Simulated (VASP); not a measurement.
```
Sn27Se26
1.0
    0.00000     9.07559     9.07559
    9.07559     0.00000     9.07559
    9.07559     9.07559     0.00000
Sn Se
27 26
Direct
  0.00000   0.00000   0.00000
  0.00000   0.00000   0.33333
  0.00000   0.00000   0.66667
  0.00000   0.33333   0.00000
  0.00000   0.33333   0.33333
  0.00000   0.33333   0.66667
  0.00000   0.66667   0.00000
  0.00000   0.66667   0.33333
  0.00000   0.66667   0.66667
  0.33333   0.00000   0.00000
  0.33333   0.00000   0.33333
  0.33333   0.00000   0.66667
  0.33333   0.33333   0.00000
  0.33333   0.33333   0.33333
  0.33168   0.33721   0.66512
  0.33333   0.66667   0.00000
  0.33432   0.66546   0.33643
  0.33366   0.66737   0.66376
  0.66667   0.00000   0.00000
  0.66667   0.00000   0.33333
  0.66667   0.00000   0.66667
  0.66667   0.33333   0.00000
  0.66767   0.33335   0.33173
  0.66784   0.33412   0.66680
  0.66667   0.66667   0.00000
  0.67050   0.66384   0.33427
  0.66667   0.66667   0.66667
  0.16667   0.16667   0.16667
  0.16667   0.16667   0.50000
  0.16667   0.16667   0.83333
  0.16667   0.50000   0.16667
  0.16667   0.50000   0.50000
  0.16667   0.50000   0.83333
  0.16667   0.83333   0.16667
  0.16667   0.83333   0.50000
  0.16667   0.83333   0.83333
  0.50000   0.16667   0.16667
  0.50000   0.16667   0.50000
  0.50000   0.16667   0.83333
  0.50000   0.50000   0.16667
  0.50000   0.50000   0.83333
  0.50000   0.83333   0.16667
  0.50000   0.83333   0.50000
  0.50000   0.83333   0.83333
  0.83333   0.16667   0.16667
  0.83333   0.16667   0.50000
  0.83333   0.16667   0.83333
  0.83333   0.50000   0.16667
  0.83333   0.50000   0.50000
  0.83333   0.50000   0.83333
  0.83333   0.83333   0.16667
  0.83333   0.83333   0.50000
  0.83333   0.83333   0.83333
```
Cell charge +2.

All values below come from PBE GGA, VASP's PBE PAW potentials (set 64) (plane waves; VASP). Settings: PREC = Normal, LREAL = Auto, ISYM = 0, NELECT = 262.0, EDIFF = 1E-5, 400 eV cut-off, 1×1×1 Γ-centred mesh, Gaussian smearing of 0.050 eV, potentials Sn Se.

The cell is charged, with a uniform compensating background. The supercell is sampled at Γ alone, which is coarse: total energies, pressure and levels can be off, energies of defects by several tenths of an eV.

Q: The ions are relaxed. Predict the relaxed structure.

A: 
```
Sn27Se26
1.0
    0.00000     9.07559     9.07559
    9.07559     0.00000     9.07559
    9.07559     9.07559     0.00000
Sn Se
27 26
Direct
  0.00194   0.99947   0.99962
  0.00024   0.00014   0.33782
  0.00013   0.00012   0.66206
  0.00029   0.33804   0.99983
  0.00292   0.33247   0.33235
  0.00023   0.33793   0.66210
  0.00004   0.66233   0.99980
  0.00010   0.66222   0.33797
  0.99730   0.66788   0.66744
  0.33861   0.99993   0.00006
  0.33267   0.00264   0.33242
  0.33854   0.99988   0.66171
  0.33242   0.33279   0.00251
  0.33232   0.33278   0.33240
  0.32218   0.32185   0.67810
  0.33836   0.66204   0.99986
  0.32233   0.67802   0.32207
  0.32218   0.67819   0.67797
  0.66245   0.00029   0.00005
  0.66238   0.00025   0.33734
  0.66752   0.99761   0.66744
  0.66237   0.33790   0.99990
  0.67879   0.32167   0.32132
  0.67896   0.32164   0.67834
  0.66776   0.66754   0.99735
  0.67901   0.67828   0.32152
  0.66780   0.66758   0.66747
  0.16628   0.16647   0.16657
  0.16629   0.16650   0.50061
  0.16428   0.16429   0.83579
  0.16635   0.50060   0.16648
  0.16849   0.49996   0.50011
  0.16856   0.49998   0.83136
  0.16433   0.83550   0.16462
  0.16847   0.83127   0.50009
  0.16403   0.83578   0.83572
  0.50022   0.16643   0.16663
  0.49994   0.16877   0.49994
  0.49995   0.16876   0.83116
  0.49979   0.50000   0.16883
  0.49971   0.49996   0.83140
  0.49995   0.83113   0.16892
  0.49989   0.83121   0.49993
  0.49935   0.83351   0.83356
  0.83570   0.16416   0.16385
  0.83104   0.16870   0.50004
  0.83573   0.16401   0.83637
  0.83093   0.50012   0.16882
  0.83086   0.50006   0.50003
  0.83328   0.49948   0.83360
  0.83571   0.83627   0.16381
  0.83338   0.83350   0.49944
  0.83331   0.83346   0.83361
```
Cell charge +2.

Q: How much energy does the relaxation gain?

A: The energy (σ→0) changes by -5.0 meV/atom, in 11 ionic steps.

The cell is a supercell with a defect, built from a database entry that may be metastable or hypothetical: vac_Se, charge +2. The run is not spin-polarised, so no state with unpaired spins was tried.
